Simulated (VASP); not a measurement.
LiNbO3 (space group R-3c): computed properties

Method: PBEsol GGA, VASP's PBE PAW potentials (set 64) (plane waves; VASP).

```yaml
space_group: R-3c (167)
cell: a = b = 5.1820 Å, c = 13.6359 Å, α = β = 90.00°, γ = 120.00°
volume_per_atom: 10.57 Å³/atom
band gap (over mesh and band path): 2.54 eV
smallest direct gap (over mesh and band path): 2.65 eV
density: 4.65 g/cm³
```

```cif
data_Li2Nb2O6
_chemical_formula_sum 'Li2 Nb2 O6'
_space_group_name_H-M_alt 'P 1'
_space_group_IT_number 1
_cell_length_a 5.44159
_cell_length_b 5.44159
_cell_length_c 5.44159
_cell_angle_alpha 56.868
_cell_angle_beta 56.868
_cell_angle_gamma 56.868
loop_
_space_group_symop_operation_xyz
  'x, y, z'
loop_
_atom_site_label
_atom_site_type_symbol
_atom_site_fract_x
_atom_site_fract_y
_atom_site_fract_z
_atom_site_occupancy
Li1 Li 0.25000 0.25000 0.25000 1
Li2 Li 0.75000 0.75000 0.75000 1
Nb1 Nb 0.00000 0.00000 0.00000 1
Nb2 Nb 0.50000 0.50000 0.50000 1
O1 O 0.13008 0.36992 0.75000 1
O2 O 0.75000 0.13008 0.36992 1
O3 O 0.36992 0.75000 0.13008 1
O4 O 0.86992 0.63008 0.25000 1
O5 O 0.25000 0.86992 0.63008 1
O6 O 0.63008 0.25000 0.86992 1
```

The structure comes from a measured LiNbO3 entry (R-3c) of the Crystallography Open Database, whose conditions weren't checked. It was relaxed first, which changed the volume by -5 %. Symmetry was kept, so distortions that lower it aren't found.
